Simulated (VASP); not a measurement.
All values below come from LDA (Ceperley-Alder, Perdew-Zunger), VASP's LDA PAW potentials (set 64) (plane waves; VASP 6.6.1).

The input files of a VASP run:

### INCAR
```
SYSTEM = WSe2
PREC = Accurate
ENCUT = 400
EDIFF = 1E-8
NELM = 100
ALGO = Normal
LREAL = .FALSE.
LASPH = .TRUE.
ISMEAR = 0
SIGMA = 0.05
LMAXMIX = 6
LWAVE = .FALSE.
LCHARG = .FALSE.
IBRION = 1
ISIF = 2
NSW = 30
EDIFFG = -0.001
```

### POSCAR
```
WSe2
1.0
  3.2521443886   0.0000000000   0.0000000000
 -1.6260721943   2.8164393484   0.0000000000
  0.0000000000   0.0000000000  16.6903256190
W Se
1 2
Direct
  0.0000000000   0.0000000000   0.0000000000
  0.3333330000   0.6666670000   0.0999458908
  0.3333330000   0.6666670000   0.9000541092
```

**KPOINTS**
```
Regular mesh
0
Gamma
 7 7 2
```

POTCAR, in this order: W_sv Se (LDA.64 set). Program: vasp_std.

What VASP printed:

File OSZICAR:
```
       N       E                     dE             d eps       ncg     rms          rms(c)
DAV:   1     0.153145905856E+03    0.15315E+03   -0.11202E+04   672   0.108E+03
DAV:   2    -0.136288378561E+02   -0.16677E+03   -0.16500E+03   733   0.263E+02
DAV:   3    -0.249356390890E+02   -0.11307E+02   -0.11276E+02   752   0.666E+01
DAV:   4    -0.251163304395E+02   -0.18069E+00   -0.18047E+00   688   0.916E+00
DAV:   5    -0.251204227452E+02   -0.40923E-02   -0.40874E-02   727   0.137E+00    0.225E+01
DAV:   6    -0.243438802480E+02    0.77654E+00   -0.48863E+00   611   0.155E+01    0.801E+00
DAV:   7    -0.242200065502E+02    0.12387E+00   -0.22262E+00   653   0.788E+00    0.421E+00
DAV:   8    -0.241258213300E+02    0.94185E-01   -0.46092E-01   604   0.457E+00    0.714E-01
DAV:   9    -0.241248103587E+02    0.10110E-02   -0.25058E-02   731   0.987E-01    0.458E-01
DAV:  10    -0.241241595505E+02    0.65081E-03   -0.39423E-03   652   0.501E-01    0.847E-02
DAV:  11    -0.241243025517E+02   -0.14300E-03   -0.38465E-04   650   0.133E-01    0.507E-02
DAV:  12    -0.241243966480E+02   -0.94096E-04   -0.20911E-04   628   0.703E-02    0.144E-02
DAV:  13    -0.241245128940E+02   -0.11625E-03   -0.84756E-05   593   0.396E-02    0.231E-02
DAV:  14    -0.241246622838E+02   -0.14939E-03   -0.57526E-05   578   0.276E-02    0.932E-03
DAV:  15    -0.241246816361E+02   -0.19352E-04   -0.46057E-06   707   0.916E-03    0.392E-03
DAV:  16    -0.241247845110E+02   -0.10287E-03   -0.13095E-05   615   0.104E-02    0.833E-03
DAV:  17    -0.241248262931E+02   -0.41782E-04   -0.38466E-06   607   0.587E-03    0.239E-03
DAV:  18    -0.241248414665E+02   -0.15173E-04   -0.73547E-07   686   0.251E-03    0.989E-04
DAV:  19    -0.241248452891E+02   -0.38226E-05   -0.15494E-07   538   0.124E-03    0.421E-04
DAV:  20    -0.241248462548E+02   -0.96573E-06   -0.43982E-08   531   0.577E-04    0.135E-04
DAV:  21    -0.241248464315E+02   -0.17668E-06   -0.52665E-09   472   0.195E-04    0.643E-05
DAV:  22    -0.241248464461E+02   -0.14566E-07   -0.32001E-10   394   0.700E-05    0.266E-05
DAV:  23    -0.241248464481E+02   -0.20718E-08   -0.53758E-11   308   0.357E-05
   1 F= -.24124846E+02 E0= -.24124846E+02  d E =-.241248E+02
       N       E                     dE             d eps       ncg     rms          rms(c)
DAV:   1    -0.241248493036E+02   -0.28575E-05   -0.30551E-04   546   0.860E-02    0.139E-02
DAV:   2    -0.241248504179E+02   -0.11143E-05   -0.15990E-05   576   0.204E-02    0.720E-03
DAV:   3    -0.241248504006E+02    0.17273E-07   -0.25814E-07   781   0.341E-03    0.348E-03
DAV:   4    -0.241248503970E+02    0.35775E-08   -0.88336E-08   633   0.180E-03
   2 F= -.24124850E+02 E0= -.24124850E+02  d E =-.394889E-05
```

### OUTCAR
```
------------------------ aborting loop because EDIFF is reached ----------------------------------------
  FORCE on cell =-STRESS in cart. coord.  units (eV):
  Direction    XX          YY          ZZ          XY          YZ          ZX
  --------------------------------------------------------------------------------------
  Total       -0.0190308     -0.0190308     -0.0188112      0.0000000      0.0000000      0.0000000
  in kB       -0.1994491     -0.1994490     -0.1971479      0.0000000      0.0000000      0.0000000
  external PRESSURE =      -0.1986820 kB  Pullay stress =       0.0000000 kB
  volume of cell :      152.87
      direct lattice vectors                 reciprocal lattice vectors
     3.252144389  0.000000000  0.000000000     0.307489423  0.177529120  0.000000000
    -1.626072194  2.816439348  0.000000000     0.000000000  0.355058241  0.000000000
     0.000000000  0.000000000 16.690325619     0.000000000  0.000000000  0.059914949
 POSITION                                       TOTAL-FORCE (eV/Angst)
 -----------------------------------------------------------------------------------
      0.00000     -0.00000      0.00000         0.000000      0.000000      0.000000
     -0.00000      1.87763      1.66854        -0.000000      0.000000      0.000955
     -0.00000      1.87763     15.02178        -0.000000      0.000000     -0.000955
 -----------------------------------------------------------------------------------
    total drift:                                0.001107     -0.000644      0.000000
  FREE ENERGIE OF THE ION-ELECTRON SYSTEM (eV)
  ---------------------------------------------------
  free  energy   TOTEN  =       -24.1248503970 eV

  energy  without entropy=      -24.1248503970  energy(sigma->0) =      -24.12485040

 reached required accuracy - stopping structural energy minimisation
```
(Selected blocks of OUTCAR.)

File CONTCAR:
```
WSe2
   1.00000000000000
     3.2521443886000001    0.0000000000000000    0.0000000000000000
    -1.6260721943000001    2.8164393483999999    0.0000000000000000
     0.0000000000000000    0.0000000000000000   16.6903256189999993
  W               Se
     1     2
Direct
    -0.0000000000000000   -0.0000000000000000    0.0000000000000000
     0.3333330000000032    0.6666669999999968    0.0999706275875266
     0.3333330000000032    0.6666669999999968    0.9000293724124734
```

**OUTCAR**
```
 val. band max:       -1.1300869107   @ k =   0.2857   0.2857   0.0000

 cond. band min:       0.8979293295   @ k =   0.1429   0.1429   0.0000


 Fermi energy:        -0.8019789038

 k-point     1 :       0.0000    0.0000    0.0000
  band No.  band energies     occupation
      1     -74.3763      2.00000
      2     -38.9199      2.00000
      3     -38.7462      2.00000
      4     -38.7462      2.00000
      5     -15.8278      2.00000
      6     -14.5094      2.00000
      7      -7.2087      2.00000
      8      -3.2269      2.00000
      9      -3.2269      2.00000
     10      -3.1439      2.00000
     11      -2.0421      2.00000
     12      -2.0420      2.00000
     13      -1.3221      2.00000
     14       2.2410      0.00000
     15       2.2410      0.00000
     16       2.4419      0.00000
     17       2.4419      0.00000

 k-point     2 :       0.1429    0.0000    0.0000
  band No.  band energies     occupation
      1     -74.3739      2.00000
      2     -38.9098      2.00000
      3     -38.7981      2.00000
      4     -38.7584      2.00000
      5     -15.5096      2.00000
      6     -14.3525      2.00000
      7      -6.8089      2.00000
      8      -4.0698      2.00000
      9      -3.7516      2.00000
     10      -2.9165      2.00000
     11      -2.5245      2.00000
     12      -2.0726      2.00000
     13      -1.4255      2.00000
     14       1.4252      0.00000
     15       1.7730      0.00000
     16       2.0639      0.00000
     17       2.7225      0.00000

 k-point     3 :       0.2857    0.0000    0.0000
  band No.  band energies     occupation
      1     -74.3685      2.00000
      2     -38.9130      2.00000
      3     -38.8872      2.00000
      4     -38.7854      2.00000
      5     -14.6864      2.00000
      6     -13.9526      2.00000
      7      -6.1680      2.00000
      8      -5.3662      2.00000
      9      -4.9388      2.00000
     10      -3.3279      2.00000
     11      -2.6762      2.00000
...
```

The cell holds a wide vacuum, so values per volume refer to the whole cell. Unless said otherwise, spin-orbit coupling is left out, though it shifts the bands of the heavy elements here.

The cell is a single trigonal-prismatic (1H) sheet of WSe2 with vacuum, held at fixed lattice vectors. The 7 × 7 in-plane mesh misses the K point (1/3, 1/3, 0), where this monolayer has its direct gap. The band edges printed above are only the extremes on the mesh: the gap between them is too wide, and its indirect character is an artefact of the mesh.
